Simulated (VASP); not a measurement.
Level of theory: PBEsol GGA, VASP's PBE PAW potentials (set 64) (plane waves; VASP 6.6.1).

Input for VASP

### INCAR
```
! general
SYSTEM =NbN
PREC   =Accurate
ENCUT  =620
LREAL  =F
LASPH  =T

! electronic loop
EDIFF  =1E-6
NELM   =100
ALGO   =Normal
LMAXMIX=4

! smearing
ISMEAR =1
SIGMA  =0.1

! functional
GGA    =PS

! ions
IBRION =2
NSW    =40
ISIF   =3
EDIFFG =-0.02
PSTRESS=300

! output
LWAVE  =F
LCHARG =F
```

KPOINTS:
```
Automatic mesh
0
Gamma
15 15 15
0 0 0
```

POSCAR:
```
NbN
1.0
  0.0000000000   2.1500505858   2.1500505858
  2.1500505858   0.0000000000   2.1500505858
  2.1500505858   2.1500505858   0.0000000000
Nb N
1 1
direct
  0.0000000000   0.0000000000   0.0000000000
  0.5000000000   0.5000000000   0.5000000000
```

POTCAR, in this order: Nb_sv N (PBE.64 set). Program: vasp_std.

The resulting files:

### OUTCAR
```
 ion  position               nearest neighbor table
   1  0.000  0.000  0.000-   2 2.15   2 2.15   2 2.15   2 2.15   2 2.15   2 2.15
   2  0.500  0.500  0.500-   1 2.15   1 2.15   1 2.15   1 2.15   1 2.15   1 2.15
  LATTYP: Found a face centered cubic cell.
 ALAT       =     4.3001011716
 Subroutine PRICEL returns:
 Original cell was already a primitive cell.
 Subroutine GETGRP returns: Found 48 space group operations
The static configuration has the point symmetry O_h .
The dynamic configuration has the point symmetry O_h .
 Subroutine INISYM returns: Found 48 space group operations
 Subroutine IBZKPT returns following result:
 Found    120 irreducible k-points:

 Following reciprocal coordinates:
            Coordinates               Weight
  0.000000  0.000000  0.000000      1.000000
  0.066667  0.000000  0.000000      8.000000
  0.133333  0.000000  0.000000      8.000000
  0.200000  0.000000  0.000000      8.000000
  0.266667  0.000000  0.000000      8.000000
  0.333333  0.000000  0.000000      8.000000
  0.400000  0.000000  0.000000      8.000000
  0.466667  0.000000  0.000000      8.000000
  0.066667  0.066667  0.000000      6.000000
...
```

### OSZICAR
```
       N       E                     dE             d eps       ncg     rms          rms(c)
DAV:   1     0.191394043795E+03    0.19139E+03   -0.11565E+04  3120   0.169E+03
DAV:   2    -0.127739125742E+02   -0.20417E+03   -0.19663E+03  3510   0.551E+02
DAV:   3    -0.243644457187E+02   -0.11591E+02   -0.11132E+02  4436   0.112E+02
DAV:   4    -0.250644620937E+02   -0.70002E+00   -0.69788E+00  4701   0.275E+01
DAV:   5    -0.250872992644E+02   -0.22837E-01   -0.22825E-01  4646   0.399E+00    0.137E+01
DAV:   6    -0.219588806472E+02    0.31284E+01   -0.13876E+01  5157   0.392E+01    0.478E+00
DAV:   7    -0.218599997161E+02    0.98881E-01   -0.63207E-01  4292   0.949E+00    0.308E+00
DAV:   8    -0.218457258357E+02    0.14274E-01   -0.16455E-01  4237   0.427E+00    0.728E-01
DAV:   9    -0.218427408535E+02    0.29850E-02   -0.36666E-02  4488   0.194E+00    0.454E-01
DAV:  10    -0.218425887652E+02    0.15209E-03   -0.27212E-03  4401   0.716E-01    0.129E-01
DAV:  11    -0.218425178192E+02    0.70946E-04   -0.53639E-04  4002   0.238E-01    0.339E-02
DAV:  12    -0.218425176813E+02    0.13791E-06   -0.24934E-05  4572   0.717E-02    0.671E-03
DAV:  13    -0.218425176649E+02    0.16378E-07   -0.88610E-07  2487   0.117E-02
   1 F= -.18120429E+02 E0= -.18120424E+02  d E =-.181204E+02
       N       E                     dE             d eps       ncg     rms          rms(c)
DAV:   1    -0.224262842320E+02   -0.58377E+00   -0.37126E+01  3176   0.931E+01    0.100E+01
DAV:   2    -0.215354655043E+02    0.89082E+00   -0.22944E+00  3894   0.248E+01    0.329E+00
DAV:   3    -0.213516075076E+02    0.18386E+00   -0.11857E+00  5010   0.119E+01    0.182E+00
DAV:   4    -0.213728990407E+02   -0.21292E-01   -0.44943E-02  4221   0.270E+00    0.821E-01
DAV:   5    -0.213877077517E+02   -0.14809E-01   -0.36439E-02  5759   0.155E+00    0.504E-01
DAV:   6    -0.213914585235E+02   -0.37508E-02   -0.58017E-03  5951   0.661E-01    0.169E-01
DAV:   7    -0.213913078601E+02    0.15066E-03   -0.30573E-04  3436   0.233E-01    0.551E-02
DAV:   8    -0.213912765829E+02    0.31277E-04   -0.16661E-04  5059   0.994E-02    0.143E-02
DAV:   9    -0.213912786759E+02   -0.20931E-05   -0.36628E-06  3391   0.258E-02    0.111E-02
DAV:  10    -0.213912773386E+02    0.13373E-05   -0.13596E-06  1895   0.195E-02    0.257E-03
DAV:  11    -0.213912774213E+02   -0.82662E-07   -0.32131E-07  1675   0.906E-03
   2 F= -.17995480E+02 E0= -.17995500E+02  d E =0.124949E+00
       N       E                     dE             d eps       ncg     rms          rms(c)
DAV:   1    -0.223066722155E+02   -0.91539E+00   -0.20660E+01  3245   0.709E+01    0.634E+00
DAV:   2    -0.218776550496E+02    0.42902E+00   -0.15992E+00  4164   0.192E+01    0.260E+00
DAV:   3    -0.217564325265E+02    0.12122E+00   -0.58425E-01  5659   0.870E+00    0.965E-01
DAV:   4    -0.217653356072E+02   -0.89031E-02   -0.17720E-02  4127   0.135E+00    0.552E-01
DAV:   5    -0.217744543448E+02   -0.91187E-02   -0.21316E-02  5463   0.835E-01    0.184E-01
DAV:   6    -0.217750791738E+02   -0.62483E-03   -0.80778E-04  3851   0.411E-01    0.128E-01
DAV:   7    -0.217752552466E+02   -0.17607E-03   -0.61389E-04  5193   0.184E-01    0.141E-02
DAV:   8    -0.217752569103E+02   -0.16637E-05   -0.38537E-05  3772   0.586E-02    0.387E-03
DAV:   9    -0.217752568530E+02    0.57323E-07   -0.17047E-06  2960   0.116E-02
   3 F= -.18134678E+02 E0= -.18134685E+02  d E =-.142485E-01
```

OUTCAR:
```
------------------------ aborting loop because EDIFF is reached ----------------------------------------
  FORCE on cell =-STRESS in cart. coord.  units (eV):
  Direction    XX          YY          ZZ          XY          YZ          ZX
  --------------------------------------------------------------------------------------
  Total        3.6012667      3.6012667      3.6012667     -0.0000000     -0.0000000      0.0000000
  in kB      296.7604707    296.7604707    296.7604707     -0.0000000     -0.0000000      0.0000000
  external PRESSURE =      -3.2395293 kB  Pullay stress =     300.0000000 kB
  volume of cell :       19.44
      direct lattice vectors                 reciprocal lattice vectors
     0.000000000  2.134240084  2.134240084    -0.234275424  0.234275424  0.234275424
     2.134240084 -0.000000000  2.134240084     0.234275424 -0.234275424  0.234275424
     2.134240084  2.134240084 -0.000000000     0.234275424  0.234275424 -0.234275424
  FREE ENERGIE OF THE ION-ELECTRON SYSTEM (eV)
  ---------------------------------------------------
  free  energy   TOTEN  =       -21.7752568530 eV

  energy  without entropy=      -21.7752789919  energy(sigma->0) =      -21.77526423
  enthalpy is  TOTEN    =       -18.1346776420 eV   P V=        3.6405792110

 reached required accuracy - stopping structural energy minimisation
```
(Selected blocks of OUTCAR.)

CONTCAR:
```
NbN
   1.00000000000000
     0.0000000000000000    2.1342400838322737    2.1342400838322737
     2.1342400838322737   -0.0000000000000000    2.1342400838322737
     2.1342400838322737    2.1342400838322737   -0.0000000000000000
  Nb              N
     1     1
Direct
     0.0000000000000000    0.0000000000000000    0.0000000000000000
     0.5000000000000000    0.5000000000000000    0.5000000000000000
```

Energy and stress use the plane-wave basis of the starting cell.

The compound is NbN in the rock salt structure, the cubic δ form, which competes with hexagonal ones. This run relaxes it under an external pressure of 30 GPa. Symmetry was kept, so distortions that lower it aren't found. VASP warned that the highest band is occupied, so more bands are needed.
